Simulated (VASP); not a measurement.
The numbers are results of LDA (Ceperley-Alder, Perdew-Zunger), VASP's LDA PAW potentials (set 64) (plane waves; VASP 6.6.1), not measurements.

VASP input:

KPOINTS:
```
kpoints
0
G
  13 13 6
```

POSCAR:
```
VS
1.0
  3.0972343958   0.0000000000   0.0000000000
 -1.5486171980   2.6822833655   0.0000000000
  0.0000000000   0.0000000000   5.9927996581
V S
2 2
Cart
  0.0000000000   0.0000000000   0.0000000000
  0.0000000000   0.0000000000   2.9963998291
  1.5486187465   0.8940935611   1.4981999145
 -0.0000015487   1.7881898044   4.4945997436
```

### INCAR
```
SYSTEM = VS
PREC = Accurate
ENCUT = 400
EDIFF = 1E-7
NELM = 100
ALGO = Normal
LREAL = .FALSE.
LASPH = .TRUE.
ISMEAR = -5
LMAXMIX = 4
LWAVE = .FALSE.
LCHARG = .TRUE.
LORBIT = 11
NEDOS = 601
ISIF = 2
LEFG = .TRUE.
```

POTCAR, in this order: V_sv S (LDA.64 set). Program: vasp_std.

**Question.** Estimate the energy per atom (σ→0), band gap (on the k-mesh).

**Answer.** 
- energy per atom (σ→0) = -811.4 kJ/mol of atoms
- band gap (on the k-mesh) = none (metal, semimetal or under 0.01 eV)

OSZICAR:
```
...
DAV:   9    -0.336404340527E+02   -0.66999E-03   -0.22862E-02  4842   0.127E+00    0.558E-01
DAV:  10    -0.336407537068E+02   -0.31965E-03   -0.47762E-03  4759   0.653E-01    0.203E-01
DAV:  11    -0.336403198639E+02    0.43384E-03   -0.28311E-03  4950   0.467E-01    0.289E-02
DAV:  12    -0.336403260382E+02   -0.61743E-05   -0.43122E-05  5457   0.496E-02    0.659E-03
DAV:  13    -0.336403277997E+02   -0.17615E-05   -0.49974E-06  4090   0.129E-02    0.440E-03
DAV:  14    -0.336403275479E+02    0.25179E-06   -0.13228E-07  3358   0.270E-03    0.710E-04
DAV:  15    -0.336403274623E+02    0.85623E-07   -0.22767E-08  2583   0.140E-03
   1 F= -.33640327E+02 E0= -.33640327E+02  d E =0.000000E+00
```

The structure comes from a computed database's VS entry (P6_3/mmc); how it stands against other phases isn't given here. It was relaxed first, which changed the volume by -7 %. The run is not spin-polarised, so no magnetic state was tried.
